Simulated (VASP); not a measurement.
# SnS in VASP: a series of runs

The runs below take SnS through single point, with r2SCAN.

All numbers are computed with VASP 6.6.1; they aren't measurements. Logs are shortened: lines on timing, memory, paths and dates and some standing lists are left out, and cuts for length are marked.

**1. The cell of the first run**

The cell holds a slab with vacuum, 4 atoms: a = 4.488 Å, b = 3.949 Å, c = 28.657 Å, α = 90.00°, β = 90.00°, γ = 90.00°.

**2. Single point, r2SCAN**

POSCAR

```
SnS
1.0
    4.4881502747      0.0000000000      0.0000000000
    0.0000000000      3.9486701238      0.0000000000
    0.0000000000      0.0000000000     28.6566153992
Sn S
2 2
Direct
    0.1074820995      0.0000000000      0.3827135039
    0.6074820995      0.5000000000      0.2803096667
    0.4925179005      0.5000000000      0.3683499516
   -0.0074820995      0.0000000000      0.2946732189
```

INCAR.step1

```
SYSTEM = SnS
PREC = Accurate ; ENCUT = 440
ISMEAR = -1 ; SIGMA = 0.02
LREAL = .False. ; LASPH = .True.
NELM = 120 ; LDIPOL = .True.
IDIPOL = 3 ; DIPOL = 0.5 0.5 0.332
NBANDS = 28 ; GGA = PE
ALGO = Normal ; EDIFF = 1E-5
LWAVE = .True. ; LCHARG = .False.
GGA_COMPAT = .False. ; NELMDL = -8
```

INCAR.step2

```
SYSTEM = SnS
PREC = Accurate ; ENCUT = 440
EDIFF = 1E-6 ; ISMEAR = -1
SIGMA = 0.02 ; LREAL = .False.
LASPH = .True. ; NELM = 120
ALGO = Normal ; ISIF = 2
LWAVE = .False. ; LCHARG = .False.
LDIPOL = .True. ; IDIPOL = 3
DIPOL = 0.5 0.5 0.332 ; METAGGA = R2SCAN
LMIXTAU = .True. ; NBANDS = 28
ISTART = 1 ; GGA_COMPAT = .False.
```

KPOINTS

```
regular mesh
0
Gamma
  6 6 1
  0 0 0
```

Potentials or basis: VASP PAW PBE potentials, release 64 (Sn_d, S).

Command:

```bash
cat potpaw_PBE.64/Sn_d/POTCAR potpaw_PBE.64/S/POTCAR > POTCAR
cp INCAR.step1 INCAR
mpirun -np 1 vasp_std > vasp.out
cp INCAR.step2 INCAR
mpirun -np 1 vasp_std > vasp.out
```

OUTCAR:

```text
SYSTEM = SnS
   PREC = Accurate
   ENCUT = 440
   EDIFF = 1E-6
   ISMEAR = -1
   LREAL = .False.
   LASPH = .True.
   NELM = 120
   ISIF = 2
   METAGGA = R2SCAN
   ISTART = 1

 ion  position               nearest neighbor table
   1  0.107  0.000  0.383-   4 2.58   3 2.66   3 2.66
   2  0.607  0.500  0.280-   3 2.58   4 2.66   4 2.66
   3  0.493  0.500  0.368-   2 2.58   1 2.66   1 2.66
   4  0.993  0.000  0.295-   1 2.58   2 2.66   2 2.66

  LATTYP: Found a simple orthorhombic cell.
 ALAT       =     3.9486701238
 B/A-ratio  =     1.1366232514
 C/A-ratio  =     7.2572827055

  Lattice vectors:

 A1 = (   0.0000000000,  -3.9486701238,   0.0000000000)
 A2 = (   4.4881502747,   0.0000000000,   0.0000000000)
 A3 = (   0.0000000000,   0.0000000000,  28.6566153992)

Analysis of symmetry for initial positions (statically):
=====================================================================
 Subroutine PRICEL returns:
 Original cell was already a primitive cell.

 Routine SETGRP: Setting up the symmetry group for a
 simple orthorhombic supercell.

 Subroutine GETGRP returns: Found  4 space group operations
 (whereof  2 operations were pure point group operations)
 out of a pool of  8 trial point group operations.

The static configuration has the point symmetry C_1h.
 The point group associated with its full space group is C_2v.

Analysis of symmetry for dynamics (positions and initial velocities):
=====================================================================
 Subroutine PRICEL returns:
 Original cell was already a primitive cell.

 Routine SETGRP: Setting up the symmetry group for a
 simple orthorhombic supercell.

 Subroutine GETGRP returns: Found  4 space group operations
 (whereof  2 operations were pure point group operations)
 out of a pool of  8 trial point group operations.

The dynamic configuration has the point symmetry C_1h.
 The point group associated with its full space group is C_2v.

 Subroutine INISYM returns: Found  4 space group operations
 (whereof  2 operations are pure point group operations),
 and found     1 'primitive' translations

----------------------------------------------------------------------------------------

                                     Primitive cell

  volume of cell :     507.8590

  direct lattice vectors                    reciprocal lattice vectors
     4.488150275  0.000000000  0.000000000     0.222808939  0.000000000  0.000000000
     0.000000000  3.948670124  0.000000000     0.000000000  0.253249820  0.000000000
     0.000000000  0.000000000 28.656615399     0.000000000  0.000000000  0.034895956

  length of vectors
     4.488150275  3.948670124 28.656615399     0.222808939  0.253249820  0.034895956

  position of ions in fractional coordinates (direct lattice)
     0.107482099  0.000000000  0.382713504
     0.607482099  0.500000000  0.280309667
     0.492517900  0.500000000  0.368349952
     0.992517900  0.000000000  0.294673219

  ion indices of the primitive-cell ions
   primitive index   ion index
                 1           1
                 2           2
                 3           3
                 4           4

----------------------------------------------------------------------------------------

 KPOINTS: regular mesh

Automatic generation of k-mesh.
 Grid dimensions read from file:
 generate k-points for:    6    6    1

 Generating k-lattice:

  Cartesian coordinates                     Fractional coordinates (reciprocal lattice)
     0.037134823  0.000000000  0.000000000     0.166666667  0.000000000  0.000000000
     0.000000000  0.042208303  0.000000000     0.000000000  0.166666667  0.000000000
     0.000000000  0.000000000  0.034895956     0.000000000  0.000000000  1.000000000

  Length of vectors
     0.037134823  0.042208303  0.034895956

  Shift w.r.t. Gamma in fractional coordinates (k-lattice)
     0.000000000  0.000000000  0.000000000

 Subroutine IBZKPT returns following result:
 ===========================================

 Found     16 irreducible k-points:

 Following reciprocal coordinates:
            Coordinates               Weight
  0.000000  0.000000  0.000000      1.000000
  0.166667  0.000000  0.000000      2.000000
  0.333333  0.000000  0.000000      2.000000
  0.500000  0.000000  0.000000      1.000000
  0.000000  0.166667  0.000000      2.000000
  0.166667  0.166667  0.000000      4.000000
[... 8 lines left out ...]
  0.333333  0.500000  0.000000      2.000000
  0.500000  0.500000  0.000000      1.000000
   k-points           NKPTS =     16   k-points in BZ     NKDIM =     16   number of bands    NBANDS=     28
   number of dos      NEDOS =    301   number of ions     NIONS =      4
   total plane-waves  NPLWV = 175616
   dimension x,y,z NGX =    32 NGY =   28 NGZ =  196
   dimension x,y,z NGXF=    64 NGYF=   56 NGZF=  392
   ions per type =               2   2
   NGX,Y,Z   is equivalent  to a cutoff of  11.85, 11.79, 11.37 a.u.
   NGXF,Y,Z  is equivalent  to a cutoff of  23.71, 23.58, 22.74 a.u.
 SYSTEM =  SnS
   PREC   = accura    normal or accurate (medium, high low for compatibility)
   ISTART =      1    job   : 0-new  1-cont  2-samecut
   ICHARG =      0    charge: 1-file 2-atom 10-const
   ISPIN  =      1    spin polarized calculation?
   LNONCOLLINEAR =      F non collinear calculations
   LSORBIT =      F    spin-orbit coupling
   LASPH  =      T    aspherical Exc in radial PAW
   ENCUT  =  440.0 eV  32.34 Ry    5.69 a.u.   7.68  6.75 49.01*2*pi/ulx,y,z
   NELM   =    120;   NELMIN=  2; NELMDL=  0     # of ELM steps
   EDIFF  = 0.1E-05   stopping-criterion for ELM
   LREAL  =      F    real-space projection
   EDIFFG = 0.1E-04   stopping-criterion for IOM
   NSW    =      0    number of steps for IOM
   IBRION =     -1    ionic relax: 0-MD 1-quasi-New 2-CG
   NFREE  =      0    steps in history (QN), initial steepest desc. (CG)
   ISIF   =      2    stress and relaxation
   ISYM   =      2    0-nonsym 1-usesym 2-fastsym
   POTIM  = 0.5000    time-step for ionic-motion
   TEBEG  =    0.0;   TEEND  =   0.0 temperature during run
   PSTRESS=    0.0 pullay stress
   NELECT =      40.0000    total number of electrons
   NUPDOWN=      -1.0000    fix difference up-down
   EMIN   =  10.00;   EMAX   =-10.00  energy-range for DOS
   EFERMI =   0.00;   METHOD = LEGACY
   ISMEAR =    -1;   SIGMA  =   0.02  broadening in eV -4-tet -1-fermi 0-gaus
   EFERMI_NEDOS =   21; number of points for ismear=-14 and -15
   IALGO  =     38    algorithm
   IMIX   =      4    mixing-type and parameters
     AMIX     =   0.40;   BMIX     =  1.00
     AMIX_MAG =   1.60;   BMIX_MAG =  1.00
  volume/ion in A,a.u.               =     126.96       856.80
  Fermi-wavevector in a.u.,A,eV,Ry     =   0.701747  1.326109  6.700170  0.492449
  Thomas-Fermi vector in A             =   1.786258
   LORBIT       =      0    0 simple, 1 ext, 2 COOP (PROOUT), +10 PAW based schemes
   METAGGA = R2SCAN    functional components
   LHFCALC =     F    Hartree Fock is set to
   AEXX    =    0.0000 exact exchange contribution
   IVDW    =     0    specifies the selected vdW correction
   LEPSILON=     F    determine dielectric tensor
   LRPA    =     F    only Hartree local field effects (RPA)
 non-spin polarized calculation
  energy-cutoff  :      440.00
  volume of cell :      507.86
 maximum number of plane-waves:     10694
 NGX is ok and might be reduce to    32
   NGX = 15   NGY = 13   NGZ = 99

 number of electron      39.9999996 magnetization

 dipolmoment           0.000000      0.000000     -0.000000 electrons x Angstroem

 Free energy of the ion-electron system (eV)
  ---------------------------------------------------
  ext. energy  EPLUGINS =         0.00000000
  ---------------------------------------------------
  free energy    TOTEN  =       -67.16844540 eV

  energy without entropy =      -67.16844540  energy(sigma->0) =      -67.16844540

 E-fermi :  -2.5607     XC(G=0):  -2.3292

 val. band max:       -2.9886760148   @ k =   0.0000   0.0000   0.0000
 cond. band min:      -0.8977365821   @ k =   0.0000   0.0000   0.0000
 fundamental gap:      2.0909394327
 Fermi energy:        -2.5607261480

 k-point     1 :       0.0000    0.0000    0.0000
  band No.  band energies     occupation
      1     -24.4868      2.00000
      2     -24.4685      2.00000
      3     -24.4662      2.00000
      4     -24.4594      2.00000
      5     -24.4296      2.00000
      6     -24.4042      2.00000
[... 20 lines left out ...]
     27       2.2322      0.00000
     28       2.7790      0.00000

 k-point     2 :       0.1667    0.0000    0.0000
  band No.  band energies     occupation
      1     -24.4854      2.00000
      2     -24.4692      2.00000
      3     -24.4667      2.00000
      4     -24.4608      2.00000
      5     -24.4262      2.00000
      6     -24.4044      2.00000
[... 20 lines left out ...]
     27       2.4344      0.00000
     28       2.9502      0.00000

 k-point     3 :       0.3333    0.0000    0.0000
  band No.  band energies     occupation
      1     -24.4814      2.00000
      2     -24.4717      2.00000
      3     -24.4673      2.00000
      4     -24.4640      2.00000
      5     -24.4182      2.00000
      6     -24.4060      2.00000
[... 20 lines left out ...]
     27       2.8823      0.00000
     28       3.0409      0.00000

 k-point     4 :       0.5000    0.0000    0.0000
  band No.  band energies     occupation
      1     -24.4762      2.00000
      2     -24.4762      2.00000
      3     -24.4666      2.00000
      4     -24.4666      2.00000
      5     -24.4106      2.00000
      6     -24.4106      2.00000
[... 330 lines left out ...]
     27       3.8943      0.00000
     28       3.8950      0.00000

 k-point    15 :       0.3333    0.5000    0.0000
  band No.  band energies     occupation
      1     -24.4955      2.00000
      2     -24.4955      2.00000
      3     -24.4431      2.00000
      4     -24.4431      2.00000
      5     -24.4102      2.00000
      6     -24.4102      2.00000
[... 20 lines left out ...]
     27       4.2386      0.00000
     28       4.2388      0.00000

 k-point    16 :       0.5000    0.5000    0.0000
  band No.  band energies     occupation
      1     -24.4980      2.00000
      2     -24.4980      2.00000
      3     -24.4430      2.00000
      4     -24.4430      2.00000
      5     -24.4089      2.00000
      6     -24.4089      2.00000
[... 20 lines left out ...]
     27       4.7733      0.00000
     28       4.7733      0.00000

------------------------ aborting loop because EDIFF is reached ----------------------------------------

 vacuum level on the upper side and lower side of the slab       (xc-potential included)         0.000         0.001

  FORCE on cell =-STRESS in cart. coord.  units (eV):
  Direction    XX          YY          ZZ          XY          YZ          ZX
  --------------------------------------------------------------------------------------
  -------------------------------------------------------------------------------------
  Total        0.0567495      0.0205602      0.0156748      0.0000000      0.0000000      0.0000000
  in kB        0.1790315      0.0648626      0.0494503      0.0000000      0.0000000      0.0000000
  external PRESSURE =       0.0977815 kB  Pullay stress =       0.0000000 kB

 VOLUME and BASIS-vectors are now :
 -----------------------------------------------------------------------------
  energy-cutoff  :      440.00
  volume of cell :      507.86
      direct lattice vectors                 reciprocal lattice vectors
     4.488150275  0.000000000  0.000000000     0.222808939  0.000000000  0.000000000
     0.000000000  3.948670124  0.000000000     0.000000000  0.253249820  0.000000000
     0.000000000  0.000000000 28.656615399     0.000000000  0.000000000  0.034895956

 POSITION                                       TOTAL-FORCE (eV/Angst)
 -----------------------------------------------------------------------------------
      0.48240      0.00000     10.96727        -0.010498      0.000000      0.009677
      2.72647      1.97434      8.03273        -0.010498      0.000000     -0.009677
      2.21049      1.97434     10.55566         0.010498      0.000000      0.002144
      4.45457      0.00000      8.44434         0.010498      0.000000     -0.002144
 -----------------------------------------------------------------------------------
    total drift:                               -0.003323      0.000000      0.000136

  FREE ENERGIE OF THE ION-ELECTRON SYSTEM (eV)
  ---------------------------------------------------
  free  energy   TOTEN  =       -67.1684453994 eV

  energy  without entropy=      -67.1684453994  energy(sigma->0) =      -67.16844540

 vacuum level on the upper side and lower side of the slab         2.032         2.033
```

Wall time 40 min (1 thread of Intel Xeon 8259CL, shared host); peak memory 0.53 GiB.

What came out:

```yaml
Free_energy: -67.1684 eV
Largest_force: 0.014 eV/Å
Band_gap_on_the_k_mesh: 2.09 eV
```

Forces on the atoms (eV/Å):
```
Sn  -0.010  0.000  0.010
Sn  -0.010  0.000 -0.010
S    0.010  0.000  0.002
S    0.010  0.000 -0.002
```

Caveat: the PAW data sets were made with another functional, which shifts forces and pressure a little; spin-orbit coupling is left out, which moves the levels of the heavy elements.

**3. Single point, r2SCAN**

POSCAR is that of step 2.

INCAR.step1

```
PREC = Accurate
ENCUT = 440
ISMEAR = 0
SIGMA = 0.01
LREAL = False
LASPH = True
NELM = 120
LDIPOL = True
IDIPOL = 3
DIPOL = 0.5 0.5 0.332
NBANDS = 28
GGA = PE
ALGO = Normal
EDIFF = 1E-5
LWAVE = True
LCHARG = False
GGA_COMPAT = False
NELMDL = -8
```

INCAR.step2

```
PREC = Accurate
ENCUT = 440
EDIFF = 1E-6
ISMEAR = 0
SIGMA = 0.01
LREAL = False
LASPH = True
NELM = 120
ALGO = Normal
ISIF = 2
LWAVE = False
LCHARG = False
LDIPOL = True
IDIPOL = 3
DIPOL = 0.5 0.5 0.332
METAGGA = R2SCAN
LMIXTAU = True
NBANDS = 28
ISTART = 1
GGA_COMPAT = False
```

KPOINTS

```
Automatic mesh
0
Gamma
  6 6 1
```

Potentials or basis: VASP PAW PBE potentials, release 64 (Sn_d, S).

Command:

```bash
cat potpaw_PBE.64/Sn_d/POTCAR potpaw_PBE.64/S/POTCAR > POTCAR
cp INCAR.step1 INCAR
mpirun -np 1 vasp_std > vasp.out
cp INCAR.step2 INCAR
mpirun -np 1 vasp_std > vasp.out
```

OUTCAR:

```text
PREC = Accurate
   ENCUT = 440
   EDIFF = 1E-6
   ISMEAR = 0
   LREAL = False
   LASPH = True
   NELM = 120
   ISIF = 2
   METAGGA = R2SCAN
   ISTART = 1

 ion  position               nearest neighbor table
   1  0.107  0.000  0.383-   4 2.58   3 2.66   3 2.66
   2  0.607  0.500  0.280-   3 2.58   4 2.66   4 2.66
   3  0.493  0.500  0.368-   2 2.58   1 2.66   1 2.66
   4  0.993  0.000  0.295-   1 2.58   2 2.66   2 2.66

  LATTYP: Found a simple orthorhombic cell.
 ALAT       =     3.9486701238
 B/A-ratio  =     1.1366232514
 C/A-ratio  =     7.2572827055

  Lattice vectors:

 A1 = (   0.0000000000,  -3.9486701238,   0.0000000000)
 A2 = (   4.4881502747,   0.0000000000,   0.0000000000)
 A3 = (   0.0000000000,   0.0000000000,  28.6566153992)

Analysis of symmetry for initial positions (statically):
=====================================================================
 Subroutine PRICEL returns:
 Original cell was already a primitive cell.

 Routine SETGRP: Setting up the symmetry group for a
 simple orthorhombic supercell.

[... 169 lines left out ...]
 cond. band min:      -0.8977367810   @ k =   0.0000   0.0000   0.0000
 fundamental gap:      2.0909393271
 Fermi energy:        -2.9397285572

 k-point     1 :       0.0000    0.0000    0.0000
  band No.  band energies     occupation
      1     -24.4868      2.00000
      2     -24.4685      2.00000
      3     -24.4662      2.00000
      4     -24.4594      2.00000
      5     -24.4296      2.00000
      6     -24.4042      2.00000
[... 485 lines left out ...]
     27       4.7733      0.00000
     28       4.7733      0.00000

------------------------ aborting loop because EDIFF is reached ----------------------------------------

 vacuum level on the upper side and lower side of the slab       (xc-potential included)         0.000         0.001

  FORCE on cell =-STRESS in cart. coord.  units (eV):
  Direction    XX          YY          ZZ          XY          YZ          ZX
  --------------------------------------------------------------------------------------
  -------------------------------------------------------------------------------------
  Total        0.0567494      0.0205603      0.0156744      0.0000000      0.0000000      0.0000000
  in kB        0.1790312      0.0648631      0.0494491      0.0000000      0.0000000      0.0000000
  external PRESSURE =       0.0977811 kB  Pullay stress =       0.0000000 kB

 VOLUME and BASIS-vectors are now :
 -----------------------------------------------------------------------------
  energy-cutoff  :      440.00
  volume of cell :      507.86
      direct lattice vectors                 reciprocal lattice vectors
     4.488150275  0.000000000  0.000000000     0.222808939  0.000000000  0.000000000
     0.000000000  3.948670124  0.000000000     0.000000000  0.253249820  0.000000000
     0.000000000  0.000000000 28.656615399     0.000000000  0.000000000  0.034895956

 POSITION                                       TOTAL-FORCE (eV/Angst)
 -----------------------------------------------------------------------------------
      0.48240      0.00000     10.96727        -0.010498      0.000000      0.009677
      2.72647      1.97434      8.03273        -0.010498      0.000000     -0.009677
      2.21049      1.97434     10.55566         0.010498      0.000000      0.002144
      4.45457      0.00000      8.44434         0.010498      0.000000     -0.002144
 -----------------------------------------------------------------------------------
    total drift:                               -0.003323      0.000000      0.000136

  FREE ENERGIE OF THE ION-ELECTRON SYSTEM (eV)
  ---------------------------------------------------
  free  energy   TOTEN  =       -67.1684453985 eV

  energy  without entropy=      -67.1684453985  energy(sigma->0) =      -67.16844540

 vacuum level on the upper side and lower side of the slab         2.032         2.033
```

It took 49 min on 1 thread of Intel Xeon 8259CL, shared host; peak memory 0.53 GiB.

Results:

```yaml
Free_energy: -67.1684 eV
Largest_force: 0.014 eV/Å
Band_gap_on_the_k_mesh: 2.09 eV
```

Forces on the atoms (eV/Å):
```
Sn  -0.010  0.000  0.010
Sn  -0.010  0.000 -0.010
S    0.010  0.000  0.002
S    0.010  0.000 -0.002
```

Caveat: the PAW data sets were made with another functional, which shifts forces and pressure a little; spin-orbit coupling is left out, which moves the levels of the heavy elements.
